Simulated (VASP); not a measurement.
OSZICAR of a VASP run on Zn$_{3}$N$_{2}$ (space group Ia-3):

OSZICAR:
```
       N       E                     dE             d eps       ncg     rms          rms(c)
DAV:   1     0.406588599872E+04    0.40659E+04   -0.13238E+05  1760   0.219E+03
DAV:   2     0.665419131514E+03   -0.34005E+04   -0.32546E+04  1760   0.586E+02
DAV:   3    -0.120595236358E+03   -0.78601E+03   -0.73840E+03  1792   0.229E+02
DAV:   4    -0.219625015296E+03   -0.99030E+02   -0.96554E+02  1984   0.831E+01
DAV:   5    -0.223010996590E+03   -0.33860E+01   -0.33600E+01  1920   0.147E+01    0.485E+01
DAV:   6    -0.186847792950E+03    0.36163E+02   -0.10866E+02  2676   0.749E+01    0.320E+01
DAV:   7    -0.190206030181E+03   -0.33582E+01   -0.46122E+01  1968   0.198E+01    0.186E+01
DAV:   8    -0.190055640883E+03    0.15039E+00   -0.11923E+01  2464   0.944E+00    0.681E+00
DAV:   9    -0.189192692913E+03    0.86295E+00   -0.26177E+00  2384   0.792E+00    0.194E+00
DAV:  10    -0.189220130921E+03   -0.27438E-01   -0.74844E-01  1952   0.183E+00    0.705E-01
DAV:  11    -0.189229413761E+03   -0.92828E-02   -0.23753E-02  2040   0.464E-01    0.719E-01
DAV:  12    -0.189221036791E+03    0.83770E-02   -0.13147E-02  2448   0.326E-01    0.196E-01
DAV:  13    -0.189220588791E+03    0.44800E-03   -0.48136E-03  2024   0.166E-01    0.689E-02
DAV:  14    -0.189220603497E+03   -0.14705E-04   -0.12669E-04  1792   0.338E-02    0.744E-02
DAV:  15    -0.189220657455E+03   -0.53958E-04   -0.18015E-05  1352   0.169E-02    0.947E-02
DAV:  16    -0.189220702931E+03   -0.45477E-04   -0.28748E-05  1336   0.137E-02    0.168E-01
DAV:  17    -0.189220723024E+03   -0.20093E-04   -0.18009E-05  1024   0.220E-02    0.265E-01
DAV:  18    -0.189220667980E+03    0.55045E-04   -0.13698E-04  1808   0.297E-02    0.311E-01
DAV:  19    -0.189220641861E+03    0.26118E-04   -0.57971E-05  1720   0.180E-02    0.308E-01
DAV:  20    -0.189220618194E+03    0.23667E-04   -0.28924E-05  1456   0.172E-02    0.279E-01
DAV:  21    -0.189220595737E+03    0.22458E-04   -0.59907E-05  1816   0.222E-02    0.205E-01
DAV:  22    -0.189220562124E+03    0.33612E-04   -0.10036E-05  1000   0.166E-02    0.136E-01
DAV:  23    -0.189220543196E+03    0.18928E-04   -0.15370E-05  1104   0.116E-02    0.929E-02
DAV:  24    -0.189220534855E+03    0.83411E-05   -0.59130E-06   952   0.881E-03
   1 F= -.18922053E+03 E0= -.18921885E+03  d E =-.337388E-02
```

Question: Which electronic solver shows in the log?

Answer: It is blocked Davidson (ALGO = Normal, or the opening steps of other solvers). The INCAR had ALGO = Normal.

Question: Can the final energy be trusted as converged?

Answer: The calculation finished and met its thresholds. It stopped with EDIFF = 1E-05, NELM = 100 (LDA (Ceperley-Alder, Perdew-Zunger), plane waves, VASP's LDA PAW potentials (set 64)).

The structure was generated: Zn3N2 was put into an ordered model structure, a phase also known from measurement. The cell was not relaxed at this level. The run is one of a series of settings (EDIFF = 1E-05 against the base run), some of them coarse on purpose.
